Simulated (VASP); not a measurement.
VASP input:

### INCAR
```
SYSTEM = TlBr
PREC = Accurate
ENCUT = 400
EDIFF = 1E-6
NELM = 100
ALGO = Normal
LREAL = .FALSE.
LASPH = .TRUE.
ISMEAR = 0
SIGMA = 0.05
GGA = PE
LMAXMIX = 4
LWAVE = .FALSE.
LCHARG = .FALSE.
ISIF = 2
```

### POSCAR
```
TlBr
1
    7.5399030000     0.0000000000     0.0000000000
    0.0000000000     7.5399030000     0.0000000000
    0.0000000000     0.0000000000     7.5399030000
Tl Br
1 1
Direct
  0.0000000000   0.0000000000   0.0000000000
  0.5000000000   0.5000000000   0.5000000000
```

### KPOINTS
```
Automatic mesh
0
Gamma
3 3 3
0 0 0
```

POTCAR, in this order: Tl_d Br (PBE.64 set). Program: vasp_std.

Output

### standard output
```
 POSCAR found type information on POSCAR TlBr
 POSCAR found :  2 types and       2 ions
 Reading from existing POTCAR
 Reading from existing POTCAR
 LDA part: xc-table for (Slater+PW92), standard interpolation
 POSCAR, INCAR and KPOINTS ok, starting setup
 WAVECAR not read
 entering main loop
       N       E                     dE             d eps       ncg     rms          rms(c)
DAV:   1     0.123116358248E+03    0.12312E+03   -0.53140E+03   118   0.755E+02
DAV:   2     0.578569401018E+01   -0.11733E+03   -0.11355E+03   216   0.174E+02
DAV:   3    -0.532116670843E+01   -0.11107E+02   -0.11096E+02   112   0.513E+01
DAV:   4    -0.552564941011E+01   -0.20448E+00   -0.20448E+00   112   0.749E+00
DAV:   5    -0.552908498251E+01   -0.34356E-02   -0.34356E-02   124   0.949E-01    0.298E+00
DAV:   6    -0.394596550573E+01    0.15831E+01   -0.13544E+00   124   0.393E+00    0.194E+00
DAV:   7    -0.273718817006E+01    0.12088E+01   -0.13060E+00   130   0.356E+00    0.132E+00
DAV:   8    -0.253029873249E+01    0.20689E+00   -0.64681E-01   118   0.226E+00    0.207E+00
DAV:   9    -0.345655573289E+01   -0.92626E+00   -0.89858E+00   146   0.569E+00    0.163E+00
DAV:  10    -0.284159111792E+01    0.61496E+00   -0.34667E-01   118   0.220E+00    0.119E+00
DAV:  11    -0.498473776022E+01   -0.21431E+01   -0.18454E+01   118   0.285E+00    0.168E+01
DAV:  12    -0.455579246637E+01    0.42895E+00   -0.46805E-02   112   0.715E-01    0.166E+01
DAV:  13    -0.341487305969E+01    0.11409E+01   -0.11123E+02   130   0.508E+00    0.163E+00
DAV:  14    -0.307772500186E+01    0.33715E+00   -0.12878E-01   112   0.122E+00    0.131E+00
DAV:  15    -0.316644530360E+01   -0.88720E-01   -0.64217E-03   112   0.344E-01    0.140E+00
DAV:  16    -0.305270962560E+01    0.11374E+00   -0.13069E-02   118   0.345E-01    0.127E+00
DAV:  17    -0.297121285089E+01    0.81497E-01   -0.78139E-03   124   0.262E-01    0.118E+00
DAV:  18    -0.293664556738E+01    0.34567E-01   -0.16063E-03   132   0.123E-01    0.114E+00
DAV:  19    -0.293451926853E+01    0.21263E-02   -0.12139E-05   128   0.135E-02    0.113E+00
DAV:  20    -0.289751166371E+01    0.37008E-01   -0.23332E-03   118   0.147E-01    0.108E+00
DAV:  21    -0.259453205285E+01    0.30298E+00   -0.48472E-01   124   0.180E+00    0.117E-01
DAV:  22    -0.264597105038E+01   -0.51439E-01   -0.24691E-01   134   0.537E-01    0.195E+00
DAV:  23    -0.288399992865E+01   -0.23803E+00   -0.50539E+00   140   0.323E+00    0.109E+00
DAV:  24    -0.259581741179E+01    0.28818E+00   -0.46931E-01   118   0.181E+00    0.191E-01
DAV:  25    -0.259789850124E+01   -0.20811E-02   -0.49480E-03   112   0.286E-01    0.230E-01
DAV:  26    -0.259738970511E+01    0.50880E-03   -0.22816E-04   152   0.487E-02    0.212E-01
DAV:  27    -0.259876842087E+01   -0.13787E-02   -0.36372E-04   118   0.339E-02    0.248E-01
DAV:  28    -0.259402132807E+01    0.47471E-02   -0.28812E-02   118   0.230E-01    0.103E-01
DAV:  29    -0.259506969456E+01   -0.10484E-02   -0.14591E-03   126   0.623E-02    0.183E-01
DAV:  30    -0.259367933273E+01    0.13904E-02   -0.11892E-02   126   0.121E-01    0.451E-02
DAV:  31    -0.259354925451E+01    0.13008E-03   -0.57022E-04   112   0.353E-02    0.314E-03
DAV:  32    -0.259364961481E+01   -0.10036E-03   -0.38626E-04   112   0.249E-02    0.438E-02
DAV:  33    -0.259354879587E+01    0.10082E-03   -0.42599E-04   112   0.245E-02    0.760E-04
DAV:  34    -0.259354980007E+01   -0.10042E-05   -0.42806E-06    96   0.509E-03    0.418E-03
DAV:  35    -0.259355143939E+01   -0.16393E-05   -0.17419E-06    56   0.201E-03    0.683E-03
DAV:  36    -0.259354921047E+01    0.22289E-05   -0.18620E-05   108   0.504E-03    0.222E-03
DAV:  37    -0.259354896060E+01    0.24987E-06   -0.47592E-07    56   0.148E-03
   1 F= -.25935490E+01 E0= -.25935488E+01  d E =-.259472E-06
```

### OUTCAR
```
------------------------ aborting loop because EDIFF is reached ----------------------------------------
  FORCE on cell =-STRESS in cart. coord.  units (eV):
  Direction    XX          YY          ZZ          XY          YZ          ZX
  --------------------------------------------------------------------------------------
  Total       -1.2390505     -1.2390505     -1.2390505      0.0000000      0.0000000      0.0000000
  in kB       -4.6312936     -4.6312936     -4.6312936      0.0000000      0.0000000      0.0000000
  external PRESSURE =      -4.6312936 kB  Pullay stress =       0.0000000 kB
  volume of cell :      428.64
      direct lattice vectors                 reciprocal lattice vectors
     7.539903000  0.000000000  0.000000000     0.132627701  0.000000000  0.000000000
     0.000000000  7.539903000  0.000000000     0.000000000  0.132627701  0.000000000
     0.000000000  0.000000000  7.539903000     0.000000000  0.000000000  0.132627701
  FREE ENERGIE OF THE ION-ELECTRON SYSTEM (eV)
  ---------------------------------------------------
  free  energy   TOTEN  =        -2.5935489606 eV

  energy  without entropy=       -2.5935487011  energy(sigma->0) =       -2.59354883
```
(Selected blocks of OUTCAR.)

Task: Read input and log: which fault does this run have?
(A) selective dynamics freezes every atom
(B) the lattice was typed in bohr, and VASP reads ångström
(C) EDIFFG is positive, so the stop tests the energy change and not the forces
(D) the Γ-only program was given a k-mesh

Result: B, the lattice was typed in bohr, and VASP reads ångström. The run ends without an error. Against the sound run, the energy per atom (σ→0) goes up by 1.471 eV/atom; the pressure falls by 1.41 GPa; the band gap falls by 2.29 eV; the volume rises by 570 %.

To mend it, correct POSCAR, correct KPOINTS.
File POSCAR:
```
TlBr
1
    3.9900000000     0.0000000000     0.0000000000
    0.0000000000     3.9900000000     0.0000000000
    0.0000000000     0.0000000000     3.9900000000
Tl Br
1 1
Direct
  0.0000000000   0.0000000000   0.0000000000
  0.5000000000   0.5000000000   0.5000000000
```
KPOINTS:
```
Automatic mesh
0
Gamma
5 5 5
0 0 0
```
The mended run (PBE GGA, plane waves, VASP's PBE PAW potentials (set 64)) converges, and its OSZICAR ends with
```
   1 F= -.55358628E+01 E0= -.55358628E+01  d E =-.289048E-11
```

The compound is TlBr in the CsCl type structure. The cell was not relaxed at this level.
